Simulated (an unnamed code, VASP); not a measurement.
## CsNb: VASP beside the unnamed code

```
CELL_PARAMETERS angstrom
3.68150 0.00000 0.00000
0.00000 3.68150 0.00000
0.00000 0.00000 3.68150
ATOMIC_POSITIONS crystal
Cs 0.00000 0.00000 0.00000
Nb 0.50000 0.50000 0.50000
```

The cell was built by a generator and needn't be a form met in nature.

Alike in both runs: functional r2SCAN; k mesh 9 × 9 × 9; no spin polarisation.

The unnamed code relaxed the structure, and its values are those at the end. VASP's run is a single point on that final structure, the one shown.

|  | VASP | unnamed code |
| --- | --- | --- |
| version | VASP 6.6.1 | unnamed code |
| potentials or method | VASP PAW PBE potentials, release 64 (Cs_sv, Nb_sv) | PAW plane waves |
| plane-wave cutoff (eV) | 520 | 500 |
| occupations | methfessel-paxton of order 1, width 0.1508 eV | cold, width 0.1508 eV |
| valence electrons in the cell | 22 | 22 |

```tsv
	VASP	unnamed code	unnamed code less VASP
pressure (GPa)	1.0	0.0	-0.98
```

Caveats: the PAW data sets were made with another functional, which shifts forces and pressure a little (VASP). Spin-orbit coupling is left out, which matters for the levels of Cs.

How long it took:

|  | VASP | unnamed code |
| --- | --- | --- |
| wall time | not given | 19 s |
| run on | 1 core | 2 threads |
| processor | Intel Xeon Platinum 8375C (Ice Lake) | Intel Xeon Platinum 8488C (Sapphire Rapids) |
| launch command | `mpirun -np 1 vasp_std > vasp.out` | `dft run input.yaml --threads 2 --pin off --max-ram 3584MiB --backend cpu --events-out ev --progress --plain --runs-dir out` |

Each time is that of a single run on a host shared with other jobs, which can slow it. The unnamed code's time covers its whole relaxation, of 5 steps. The unnamed code was a development build. These times show the scale of the cost.
